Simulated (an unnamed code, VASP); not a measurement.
# ZrO2 (amorphous ZrO2): VASP beside the unnamed code, part 2 of 2

Aim: how closely do two programs agree when they are given the same cell, functional and k mesh? Of the first pair: The structure shown is the start of the unnamed-code relaxation below; VASP solves that cell, so the two are compared at the walk's first step.

VASP 6.6.1 and the unnamed code.

So far: The starting structure; the unnamed code: relaxation, PBE.

### 3. VASP: single point, PBE, start cell, pair 1

Level of this step: PBE; plane waves and PAW (Zr_sv, O) (VASP).

The same cell, functional, mesh and smearing now go to VASP, with its own data sets.

Lines of VASP's logs that name or quote its potential files are left out.

The input, INCAR:

```
SYSTEM = ZrO2
PREC = Accurate
ENCUT = 520
EDIFF = 1E-06
NELM = 120
ISMEAR = -1
SIGMA = 0.025
LREAL = Auto
ALGO = Normal
GGA = PE
NBANDS = 400
LASPH = .TRUE.
LORBIT = 11
LWAVE = .FALSE.
LCHARG = .FALSE.
ISIF = 2
GGA_COMPAT = .FALSE.
EFERMI = MIDGAP
NCORE = 2
```

The input, POSCAR:

```
ZrO2
1.0
   10.3283000000      0.0000000000      0.0000000000
    0.0000000000     10.3283000000      0.0000000000
    0.0000000000      0.0000000000     10.3283000000
Zr O
28 56
Direct
    0.4472952955      0.4132529071      0.6386046106
    0.7048594638      0.1995584946      0.7275543894
    0.7550613363      0.5426836943      0.5713331332
    0.2649613199      0.8076159678      0.0290367243
    0.5843362412      0.3843323683      0.9603032445
    0.1136101779      0.5008568690      0.5495386462
    0.9849830079      0.0321059613      0.9102562861
    0.2954890931      0.2021242605      0.4491155369
    0.2284693512      0.5019509503      0.9098786828
    0.2083595558      0.1829245858      0.0872360408
    0.5429354298      0.6777785308      0.8354811537
    0.9466223870      0.3897059535      0.8400898502
    0.6886902975      0.5732792425      0.1889371920
    0.3175062692      0.1223821926      0.8131638314
    0.8983569416      0.7623132558      0.7432684953
    0.3465042650      0.4897708239      0.2523939080
    0.5115943573      0.1733586360      0.1798747132
    0.0380701568      0.4867693619      0.1939719024
    0.8050211555      0.3094023218      0.4082666073
    0.8054858980      0.9292623181      0.4848232526
    0.0301792163      0.1305539150      0.5888384342
    0.8218002963      0.2098602868      0.1184028349
    0.2610787835      0.7578110628      0.6508718763
    0.9018812389      0.8190215234      0.1440217654
    0.5206762003      0.8295653689      0.2603235770
    0.1519514344      0.9063834319      0.3183486150
    0.5014862078      0.9547553808      0.5991402264
    0.6228324119      0.9740809233      0.9496432133
    0.8557361812      0.0094884928      0.0861032309
    0.1008588054      0.7913790266      0.1522128521
    0.4643939467      0.8204447973      0.9639824560
    0.7043947213      0.7758295170      0.1818692331
    0.6218738805      0.5829226494      0.9949071967
    0.1098922378      0.1147333056      0.7703397461
    0.7556906751      0.3480534067      0.8606740703
    0.3049098109      0.9577762071      0.6844592043
    0.2563539014      0.7985825354      0.4550216396
    0.1269231142      0.2979289912      0.5083798883
    0.3922717195      0.1268747035      0.0116282447
    0.6838685941      0.3360766051      0.5708780729
    0.4634741439      0.7746482964      0.6781367698
    0.7962491407      0.7403638547      0.5686705460
    0.6405313556      0.1840380314      0.0194707745
    0.2373381873      0.7069701693      0.8516309557
    0.2460230628      0.2954116360      0.9176340734
    0.9395060174      0.8726508719      0.3417212900
    0.3318067833      0.8743742920      0.2103153472
    0.2829507276      0.6019674099      0.0848929640
    0.4494737759      0.0776797731      0.4538113726
    0.9544939632      0.8314437032      0.9256992922
    0.0965212087      0.0609006322      0.1959373759
    0.5165709749      0.0392513773      0.7897040171
    0.4980974604      0.6283899577      0.2580385930
    0.1988226523      0.3718908242      0.1624952800
    0.5323141272      0.2948791185      0.7841271071
    0.3280210683      0.1791485530      0.2538752747
    0.6088126797      0.8700463774      0.4339145842
    0.6844204758      0.0422431572      0.6035552802
    0.7895006923      0.0619463029      0.8526378978
    0.1858098622      0.9925834842      0.9660931615
    0.3950504923      0.3840225400      0.4283086278
    0.5900680654      0.5525207440      0.6779915378
    0.1599876069      0.0509473970      0.4598723895
    0.8909307437      0.6181462583      0.1869717185
    0.0679685912      0.6924953768      0.6348963527
    0.3019858060      0.5552414240      0.6122014271
    0.9771695245      0.2247804576      0.9843536690
    0.9046503297      0.2502832025      0.6923017341
    0.1130195676      0.4487572979      0.7478771918
    0.7400346620      0.3974613441      0.1078202608
    0.3392620276      0.2385000436      0.6439588316
    0.4238161169      0.5056398439      0.8600737779
    0.9418200478      0.9447246885      0.6483351568
    0.6876833554      0.2067813677      0.2776061888
    0.7018580018      0.8068898076      0.8365171422
    0.4774261011      0.3741661261      0.1363535141
    0.9327382047      0.3233252326      0.2502928846
    0.8787118887      0.1252093762      0.4553992429
    0.9219232594      0.4590494079      0.4992302702
    0.8616035553      0.5613702158      0.7499394867
    0.0391255095      0.4930337035      0.9900854933
    0.7118886942      0.4972260682      0.3746308686
    0.5711685369      0.9857091680      0.1490274295
    0.1612946952      0.5337567654      0.3497574625
```

The input, KPOINTS:

```
Automatic mesh
0
Gamma
1 1 1
0 0 0
```

Potentials, in the order of the species: Zr_sv and O (PBE family, release 64).

Launch:

```bash
> mpirun -np 8 vasp_gam
```

Numbers of over 12 decimals in the logs are rounded to 6 here.

The log of the run:

```text
[banner, memory and clock lines left out]
running    8 mpi-ranks, on    1 nodes
[...]
LDA part: xc-table for (Slater+PW92), standard interpolation
 POSCAR, INCAR and KPOINTS ok, starting setup
[...]
entering main loop
       N       E                     dE             d eps       ncg     rms          rms(c)
DAV:   1     0.925089935285E+04    0.92509E+04   -0.42392E+05   800   0.179E+03
DAV:   2     0.445151330695E+02   -0.92064E+04   -0.88550E+04   936   0.532E+02
DAV:   3    -0.897396844348E+03   -0.94191E+03   -0.93681E+03  1000   0.164E+02
DAV:   4    -0.959429388353E+03   -0.62033E+02   -0.61957E+02  1336   0.358E+01
[...]
DAV:  16    -0.788918608882E+03   -0.40631E-05   -0.24434E-05   984   0.884E-03    0.825E-03
DAV:  17    -0.788918610925E+03   -0.20432E-05   -0.61389E-06   784   0.443E-03    0.387E-03
DAV:  18    -0.788918611803E+03   -0.87798E-06   -0.22739E-06   632   0.304E-03
   1 F= -.78891861E+03 E0= -.78891861E+03  d E =0.000000E+00
```

Parts of OUTCAR (step 3):

```text
  FREE ENERGIE OF THE ION-ELECTRON SYSTEM (eV)
  ---------------------------------------------------
  free  energy   TOTEN  =      -788.9186118031 eV

  energy  without entropy=     -788.9186118031  energy(sigma->0) =     -788.91861180
```

The run ends at a pressure of -2.58 GPa, with forces up to 1.6 eV/Å.

### 4. Differences

Known differences besides the potentials themselves: the cutoff is 420 eV in the unnamed code and 520 eV in VASP (PREC = Accurate, projectors in real space). Total energies have different zeros and are not compared.

Forces on 9 of the 84 atoms, those with the largest forces and the largest differences (eV/Å; atoms numbered as in POSCAR):

```tsv
atom	unnamed code x, y, z	VASP x, y, z
Zr3	-0.027, 1.119, 0.179	-0.039, 1.134, 0.171
Zr10	0.152, -0.606, 1.409	0.134, -0.593, 1.404
Zr11	-0.019, 1.206, 0.508	-0.021, 1.201, 0.502
Zr17	-0.721, -0.338, 0.757	-0.719, -0.339, 0.786
Zr23	-0.101, 1.215, -1.006	-0.103, 1.217, -1.002
Zr28	-0.318, -0.392, -0.996	-0.309, -0.399, -0.985
O49	-0.297, -0.419, 0.534	-0.284, -0.420, 0.509
O51	0.582, 0.256, -0.051	0.557, 0.247, -0.045
O52	0.715, 0.261, 0.728	0.714, 0.266, 0.719
```

The forces differ by 9.8 meV/Å r.m.s., which is 2.7 % of the r.m.s. force of 0.360 eV/Å (both taken over all components).

### 5. The unnamed code: relaxation, PBE

This run makes the geometry at which the two programs are then compared. The cell compared in this pair holds 1085.81 Å³, against 1101.76 Å³ for the pair before.

The structure compared here is the end of the unnamed-code relaxation.

This is the run of step 2 again, met here at its other cell.

### 6. VASP: single point, PBE, relaxed cell, pair 2

The same cell, functional, mesh and smearing now go to VASP, with its own data sets.

Changes to INCAR since step 3:

```diff
@@ -2,3 +2,3 @@
 PREC = Accurate
-ENCUT = 520
+ENCUT = 600
 EDIFF = 1E-06
```

The input, POSCAR:

```
ZrO2
1.0
   10.5017520000     -0.0992180000      0.0219170000
   -0.0992180000     10.1751550000      0.0163420000
    0.0219170000      0.0163420000     10.1623270000
Zr O
28 56
Direct
    0.4393600000      0.4264900000      0.6439000000
    0.7055800000      0.1982000000      0.7347000000
    0.7579400000      0.5409700000      0.5662900000
    0.2583400000      0.8044400000      0.0314300000
    0.5841300000      0.3889100000      0.9614300000
    0.1130100000      0.5078400000      0.5465600000
    0.9875900000      0.0431800000      0.8627400000
    0.3090400000      0.1967700000      0.4571100000
    0.2312200000      0.4900000000      0.9266000000
    0.1960200000      0.1813700000      0.0895600000
    0.5402600000      0.6886800000      0.8354900000
    0.9484500000      0.3978200000      0.8381400000
    0.6863300000      0.5723300000      0.1907200000
    0.3179600000      0.1141100000      0.8209600000
    0.9114000000      0.7531400000      0.7476000000
    0.3481500000      0.4742300000      0.2501400000
    0.4970600000      0.1641500000      0.1910400000
    0.0286000000      0.4867300000      0.1946500000
    0.7949600000      0.2987100000      0.3874000000
    0.8074300000      0.9267300000      0.4926200000
    0.0351500000      0.1508800000      0.5717400000
    0.8101400000      0.2094800000      0.0782900000
    0.2638900000      0.7645400000      0.6565400000
    0.8968400000      0.8314700000      0.1493900000
    0.5190200000      0.8265700000      0.2733400000
    0.1521300000      0.8963500000      0.3222600000
    0.5038500000      0.9632500000      0.5949100000
    0.6183400000      0.9687600000      0.9551400000
    0.8295800000      0.0112900000      0.1136700000
    0.0935300000      0.7907100000      0.1499600000
    0.4575600000      0.8249500000      0.9558200000
    0.6981900000      0.7772100000      0.1833200000
    0.6248400000      0.5830000000      0.9875600000
    0.1289600000      0.1092300000      0.7393000000
    0.7687700000      0.3294300000      0.8926600000
    0.3186000000      0.9615900000      0.6777200000
    0.2310700000      0.7883400000      0.4662900000
    0.1438400000      0.3054400000      0.5150700000
    0.3751100000      0.1165100000      0.0326300000
    0.7176200000      0.3275300000      0.5740800000
    0.4681500000      0.7759800000      0.6631300000
    0.8034300000      0.7387200000      0.5727500000
    0.6162700000      0.1811500000      0.0226300000
    0.2287300000      0.7039900000      0.8583700000
    0.2570000000      0.2888600000      0.8973800000
    0.9390600000      0.8729700000      0.3447300000
    0.3289300000      0.8629700000      0.2194700000
    0.2909000000      0.6105200000      0.0892400000
    0.4457900000      0.0573600000      0.4197800000
    0.9526200000      0.8458500000      0.9209500000
    0.1154600000      0.0575900000      0.2083700000
    0.5266000000      0.0502700000      0.7955000000
    0.4955200000      0.6243000000      0.2620900000
    0.1955600000      0.3897300000      0.1212800000
    0.5530900000      0.3111800000      0.7798100000
    0.3189000000      0.2314100000      0.2585400000
    0.6170100000      0.8652400000      0.4400700000
    0.6850000000      0.0437800000      0.6023800000
    0.7843500000      0.0695400000      0.8764700000
    0.1795700000      0.9999400000      0.9493300000
    0.4040000000      0.3930700000      0.4396100000
    0.5902000000      0.5539100000      0.6620100000
    0.1655800000      0.0528600000      0.4619700000
    0.8854700000      0.6206100000      0.1866600000
    0.0665000000      0.6918000000      0.6477400000
    0.3000600000      0.5627200000      0.6143300000
    0.9948400000      0.2123400000      0.9833500000
    0.9148100000      0.2265900000      0.7197100000
    0.1120900000      0.4456100000      0.7474600000
    0.7332800000      0.3977200000      0.1166200000
    0.3701800000      0.2279200000      0.6449000000
    0.4199900000      0.5060700000      0.8531000000
    0.9318800000      0.9480800000      0.6616100000
    0.6780300000      0.1986600000      0.2747700000
    0.6933700000      0.8109000000      0.8461100000
    0.4773900000      0.3764500000      0.1334900000
    0.9334300000      0.3184800000      0.2359300000
    0.8799900000      0.1258600000      0.4518900000
    0.9314400000      0.4611200000      0.4949700000
    0.8546300000      0.5550600000      0.7542500000
    0.0286300000      0.5003100000      0.9889600000
    0.7104400000      0.4940800000      0.3762000000
    0.5575500000      0.9778100000      0.1527700000
    0.1635600000      0.5237000000      0.3399200000
```

KPOINTS is that of step 3.

Launch:

```bash
> mpirun -np 8 vasp_gam
```

The log of the run:

```text
[... set-up lines as in an earlier step ...]
 entering main loop
       N       E                     dE             d eps       ncg     rms          rms(c)
DAV:   1     0.100688539276E+05    0.10069E+05   -0.45880E+05   800   0.201E+03
DAV:   2     0.173365319009E+03   -0.98955E+04   -0.94991E+04   928   0.564E+02
DAV:   3    -0.886693005662E+03   -0.10601E+04   -0.10540E+04   984   0.177E+02
DAV:   4    -0.957412511094E+03   -0.70720E+02   -0.70635E+02  1328   0.386E+01
[...]
DAV:  16    -0.791208041793E+03   -0.17455E-05   -0.24865E-05  1000   0.931E-03    0.943E-03
DAV:  17    -0.791208043722E+03   -0.19282E-05   -0.76535E-06   784   0.491E-03    0.432E-03
DAV:  18    -0.791208044561E+03   -0.83922E-06   -0.37367E-06   768   0.347E-03
   1 F= -.79120804E+03 E0= -.79120804E+03  d E =0.000000E+00
```

OUTCAR, selected parts (step 6):

```text
  FREE ENERGIE OF THE ION-ELECTRON SYSTEM (eV)
  ---------------------------------------------------
  free  energy   TOTEN  =      -791.2080445607 eV

  energy  without entropy=     -791.2080445607  energy(sigma->0) =     -791.20804456
```

The run ends at a pressure of 0.07 GPa, with forces up to 0.064 eV/Å.

### 7. Differences

What differs besides the data sets and the points named for the pairs above, as far as they apply: the cutoff is 420 eV in the unnamed code and 600 eV in VASP (PREC = Accurate, projectors in real space). Total energies have different zeros and are not compared.

Both answers:

```tsv
quantity	unnamed code	VASP	difference
pressure (GPa)	-0.03	0.07	-0.10
gap on the k mesh (eV)	3.408	3.403	+0.005
```

The largest component of a force difference here is 47 meV/Å. A gap on the mesh is an upper bound, since the band edges may lie between its points.

### 8. Results

```json
{
  "r.m.s. force difference (single point, PBE, start cell, pair 1)": "2.7 % of the r.m.s. force",
  "r.m.s. force difference (single point, PBE, relaxed cell, pair 2)": "14 meV/Å"
}
```

The r.m.s. force difference is 14 meV/Å (single point, PBE, relaxed cell, pair 2), beyond the 12 meV/Å picked in this series as the mark of a large difference. What causes the difference of the single point, PBE, relaxed cell, pair 2 pair stays open here. Such differences can come from data sets, numerical settings and the points named under the comparisons, not from the functional's error against experiment.

[Lines on the potential files, build, host, timing and source positions are cut from VASP's logs without a mark.]

[Logs are printed without paths, hosts, clocks, repeated set-up lines and the standing remarks that a program may print on its own settings, such as how far it seeks lower states.]

[Hosts, paths, dates, database ids (printed as entryN), source tags and the programs' standing remarks are cut or masked in the printed files.]

[VASP runs that did not converge can be left out without a line of their own.]
